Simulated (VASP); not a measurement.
Level of theory: PBE GGA, VASP's PBE PAW potentials (set 64) (plane waves; VASP).

VASP ran on this input.

### KPOINTS
```
Automatic mesh
0
Gamma
8 8 8
0 0 0
```

INCAR:
```
LASPH = .True.
ISIF = 2   ! forces and stress, cell fixed
GGA = PE   ! PBE
SIGMA = 0.05
SYSTEM = CoO
PREC = Accurate
LWAVE = .False.
LCHARG = .False.
ISPIN = 2   ! spin-polarised
ALGO = Normal   ! blocked Davidson
LORBIT = 10
EDIFF = 1E-6   ! SCF stop (eV)
LREAL = .False.
MAGMOM = 3.0 -3.0 2*0.0
ENCUT = 520   ! plane-wave cut-off (eV)
NELM = 100
LMAXMIX = 4   ! l cut-off of mixed one-centre charges
ISMEAR = 0
```

### POSCAR
```
CoO
8.520
  0.5000000000   0.2500000000   0.2500000000
  0.2500000000   0.5000000000   0.2500000000
  0.2500000000   0.2500000000   0.5000000000
Co O
2 2
Cartesian
  0.0000000000   0.0000000000   0.0000000000
  0.5000000000   0.5000000000   0.5000000000
  0.2500000000   0.2500000000   0.2500000000
  0.7500000000   0.7500000000   0.7500000000
```

POTCAR, in this order: Co O (PBE.64 set). Program: vasp_std.

The run wrote:

OSZICAR:
```
       N       E                     dE             d eps       ncg     rms          rms(c)
DAV:   1     0.255203684893E+03    0.25520E+03   -0.14649E+04  4948   0.193E+03
DAV:   2     0.389182295044E+01   -0.25131E+03   -0.23700E+03  5078   0.398E+02
DAV:   3    -0.300695215842E+02   -0.33961E+02   -0.32391E+02  5915   0.164E+02
DAV:   4    -0.315183647133E+02   -0.14488E+01   -0.14105E+01  6001   0.343E+01
DAV:   5    -0.315715427405E+02   -0.53178E-01   -0.52808E-01  6609   0.591E+00    0.206E+01
DAV:   6    -0.289409168642E+02    0.26306E+01   -0.62683E+01  7258   0.116E+02    0.272E+01
DAV:   7    -0.262857312107E+02    0.26552E+01   -0.31526E+01  7275   0.104E+02    0.105E+01
DAV:   8    -0.264653091495E+02   -0.17958E+00   -0.26297E+00  6183   0.178E+01    0.619E+00
DAV:   9    -0.264208107456E+02    0.44498E-01   -0.12703E+00  7947   0.208E+01    0.332E+00
DAV:  10    -0.264215552795E+02   -0.74453E-03   -0.23050E-01  6445   0.795E+00    0.240E+00
DAV:  11    -0.264208957117E+02    0.65957E-03   -0.13779E-02  5557   0.106E+00    0.233E+00
DAV:  12    -0.264253906907E+02   -0.44950E-02   -0.16004E-03  7524   0.653E-01    0.232E+00
DAV:  13    -0.264504150852E+02   -0.25024E-01   -0.54573E-02  7373   0.465E+00    0.237E+00
DAV:  14    -0.264278073428E+02    0.22608E-01   -0.20057E-02  7291   0.350E+00    0.214E+00
DAV:  15    -0.263926811133E+02    0.35126E-01   -0.70571E-02  7493   0.340E+00    0.930E-01
DAV:  16    -0.263905443078E+02    0.21368E-02   -0.64972E-03  6848   0.895E-01    0.687E-01
DAV:  17    -0.263875050125E+02    0.30393E-02   -0.60633E-03  7893   0.140E+00    0.384E-01
DAV:  18    -0.263868728888E+02    0.63212E-03   -0.28080E-03  7322   0.518E-01    0.202E-01
DAV:  19    -0.263866508516E+02    0.22204E-03   -0.63002E-04  7520   0.277E-01    0.722E-02
DAV:  20    -0.263866243478E+02    0.26504E-04   -0.17582E-04  7656   0.176E-01    0.238E-02
DAV:  21    -0.263866233194E+02    0.10284E-05   -0.60354E-05  7686   0.112E-01    0.119E-02
DAV:  22    -0.263866247793E+02   -0.14599E-05   -0.77964E-06  5662   0.324E-02    0.111E-02
DAV:  23    -0.263866245297E+02    0.24961E-06   -0.12978E-06  2791   0.148E-02
   1 F= -.26386625E+02 E0= -.26382365E+02  d E =-.851995E-02  mag=    -0.0000
```

### OUTCAR
```
------------------------ aborting loop because EDIFF is reached ----------------------------------------
  FORCE on cell =-STRESS in cart. coord.  units (eV):
  Direction    XX          YY          ZZ          XY          YZ          ZX
  --------------------------------------------------------------------------------------
  Total       -0.8848080     -0.8848080     -0.8848080      0.6041634      0.6041634      0.6041634
  in kB      -36.6742133    -36.6742133    -36.6742133     25.0418359     25.0418359     25.0418359
  external PRESSURE =     -36.6742133 kB  Pullay stress =       0.0000000 kB
  volume of cell :       38.65
      direct lattice vectors                 reciprocal lattice vectors
     4.260000000  2.130000000  2.130000000     0.352112676 -0.117370892 -0.117370892
     2.130000000  4.260000000  2.130000000    -0.117370892  0.352112676 -0.117370892
     2.130000000  2.130000000  4.260000000    -0.117370892 -0.117370892  0.352112676
 POSITION                                       TOTAL-FORCE (eV/Angst)
 -----------------------------------------------------------------------------------
      0.00000      0.00000      0.00000        -0.000000     -0.000000      0.000000
      4.26000      4.26000      4.26000        -0.000000     -0.000000      0.000000
      2.13000      2.13000      2.13000         0.000000      0.000000      0.000000
      6.39000      6.39000      6.39000         0.000000     -0.000000     -0.000000
 -----------------------------------------------------------------------------------
    total drift:                                0.000000     -0.000000     -0.000000
  FREE ENERGIE OF THE ION-ELECTRON SYSTEM (eV)
  ---------------------------------------------------
  free  energy   TOTEN  =       -26.3866245297 eV

  energy  without entropy=      -26.3781045784  energy(sigma->0) =      -26.38236455

 total charge

# of ion       s       p       d       tot
------------------------------------------
    1        0.292   0.352   7.165   7.809
    2        0.292   0.352   7.165   7.809
    3        1.561   3.410   0.000   4.971
    4        1.561   3.410   0.000   4.971
--------------------------------------------------
tot          3.705   7.524  14.330  25.560

 magnetization (x)

# of ion       s       p       d       tot
------------------------------------------
    1       -0.002  -0.005   2.430   2.424
    2        0.002   0.005  -2.430  -2.424
    3        0.000   0.000   0.000   0.000
    4        0.000   0.000   0.000   0.000
--------------------------------------------------
tot          0.000   0.000   0.000   0.000
```
(Selected blocks of OUTCAR.)

OUTCAR:
```
 val. band max:        7.9238180912   @ k =  -0.2500  -0.2500   0.1250

 cond. band min:       7.9274188687   @ k =   0.5000   0.0000   0.0000


 Fermi energy:         7.9258094022

 spin component 1

 k-point     1 :       0.0000    0.0000    0.0000
  band No.  band energies     occupation
      1     -12.1008      1.00000
      2     -10.8604      1.00000
      3       0.0157      1.00000
      4       2.4703      1.00000
      5       2.4703      1.00000
      6       4.9822      1.00000
      7       4.9907      1.00000
      8       4.9907      1.00000
      9       5.0118      1.00000
     10       5.4665      1.00000
     11       5.4665      1.00000
     12       6.0818      1.00000
     13       6.0819      1.00000
     14       7.3055      1.00000
     15       7.3057      1.00000
     16       7.8842      0.88040
     17       9.1574      0.00000
     18       9.8425      0.00000
     19       9.8426      0.00000

 k-point     2 :       0.1250    0.0000    0.0000
  band No.  band energies     occupation
      1     -11.9551      1.00000
      2     -10.8408      1.00000
      3       0.2754      1.00000
      4       2.3818      1.00000
      5       2.5133      1.00000
      6       3.7000      1.00000
      7       4.4473      1.00000
      8       4.4581      1.00000
      9       5.0849      1.00000
     10       5.6839      1.00000
     11       5.8377      1.00000
     12       6.1950      1.00000
     13       6.5535      1.00000
     14       7.3056      1.00000
     15       7.4035      1.00000
     16       7.8945      0.81179
     17       9.4211      0.00000
     18       9.7657      0.00000
     19      10.1895      0.00000

 k-point     3 :       0.2500    0.0000    0.0000
  band No.  band energies     occupation
      1     -11.5801      1.00000
      2     -10.7897      1.00000
      3       0.9154      1.00000
      4       2.0422      1.00000
      5       2.2139      1.00000
...
```

The compound is CoO in the rock salt, AFM-II order structure. The cell was not relaxed at this level. The k-mesh is coarse (spacing up to 0.31 per Å, 2π included), so the numbers may not be converged in it.
